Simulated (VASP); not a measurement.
These are PBE GGA, VASP's PBE PAW potentials (set 64) (plane waves; VASP 6.6.1) values and carry that method's errors.

VASP input:

File KPOINTS:
```
Automatic mesh
0
Gamma
10 10 7
0 0 0
```

### INCAR
```
# general
SYSTEM   =  PtTe2
PREC     =  Accurate
ENCUT    =  300
LREAL    =  .False.
LASPH    =  .True.

# electronic loop
EDIFF    =  1E-6   # SCF stop (eV)
NELM     =  100   # most electronic steps
ALGO     =  Normal   # blocked Davidson
LMAXMIX  =  6   # l cut-off of mixed one-centre charges

# smearing
ISMEAR   =  0
SIGMA    =  0.2

# functional
GGA      =  PE   # PBE

# ions
ISIF     =  2

# output
LWAVE    =  .False.
LCHARG   =  .False.
```

POSCAR:
```
PtTe2
10.440
  0.1930076628  -0.3342990421   0.0000000000
  0.1930076628   0.3342990421   0.0000000000
  0.0000000000   0.0000000000   0.5000000000
Te Pt
2 1
Cart
  0.1930076628   0.1114332369   0.1270000000
  0.1930076628  -0.1114332369   0.3730000000
  0.0000000000   0.0000000000   0.0000000000
```

POTCAR, in this order: Te Pt (PBE.64 set). Program: vasp_std.

The run wrote:

OSZICAR:
```
       N       E                     dE             d eps       ncg     rms          rms(c)
DAV:   1     0.742623616452E+02    0.74262E+02   -0.68138E+03  2496   0.780E+02
DAV:   2    -0.112763910590E+02   -0.85539E+02   -0.83662E+02  3156   0.172E+02
DAV:   3    -0.138712388592E+02   -0.25948E+01   -0.25812E+01  2792   0.333E+01
DAV:   4    -0.139071794433E+02   -0.35941E-01   -0.35933E-01  3339   0.413E+00
DAV:   5    -0.139076137750E+02   -0.43433E-03   -0.43433E-03  2855   0.342E-01    0.137E+01
DAV:   6    -0.136405736743E+02    0.26704E+00   -0.23643E+00  2463   0.144E+01    0.918E+00
DAV:   7    -0.135473513234E+02    0.93222E-01   -0.57917E-01  2435   0.776E+00    0.385E+00
DAV:   8    -0.135221198745E+02    0.25231E-01   -0.65469E-02  2589   0.237E+00    0.881E-01
DAV:   9    -0.135205306949E+02    0.15892E-02   -0.10098E-02  2764   0.926E-01    0.332E-01
DAV:  10    -0.135206822305E+02   -0.15154E-03   -0.12140E-03  2743   0.269E-01    0.967E-02
DAV:  11    -0.135206649785E+02    0.17252E-04   -0.13641E-04  2932   0.108E-01    0.544E-02
DAV:  12    -0.135206650834E+02   -0.10489E-06   -0.10904E-05  2680   0.242E-02    0.360E-02
DAV:  13    -0.135206648250E+02    0.25834E-06   -0.49936E-06  2722   0.171E-02
   1 F= -.13520665E+02 E0= -.13507848E+02  d E =-.256336E-01
```

OUTCAR:
```
------------------------ aborting loop because EDIFF is reached ----------------------------------------
  FORCE on cell =-STRESS in cart. coord.  units (eV):
  Direction    XX          YY          ZZ          XY          YZ          ZX
  --------------------------------------------------------------------------------------
  Total        2.6780402      2.6780396      2.2080294      0.0000000      0.0000000      0.0000000
  in kB       58.4408460     58.4408334     48.1841555      0.0000000      0.0000000      0.0000000
  external PRESSURE =      55.0219449 kB  Pullay stress =       0.0000000 kB
  volume of cell :       73.42
      direct lattice vectors                 reciprocal lattice vectors
     2.015000000 -3.490082000  0.000000000     0.248138958 -0.143263110  0.000000000
     2.015000000  3.490082000  0.000000000     0.248138958  0.143263110  0.000000000
     0.000000000  0.000000000  5.220000000     0.000000000  0.000000000  0.191570881
  FREE ENERGIE OF THE ION-ELECTRON SYSTEM (eV)
  ---------------------------------------------------
  free  energy   TOTEN  =       -13.5206648250 eV

  energy  without entropy=      -13.4950312657  energy(sigma->0) =      -13.50784805
```
(Selected blocks of OUTCAR.)

At this cut-off the stress carries a Pulay error, which pulls relaxed volumes low.

The structure is a typed PtTe2 crystal. The cell was not relaxed at this level.
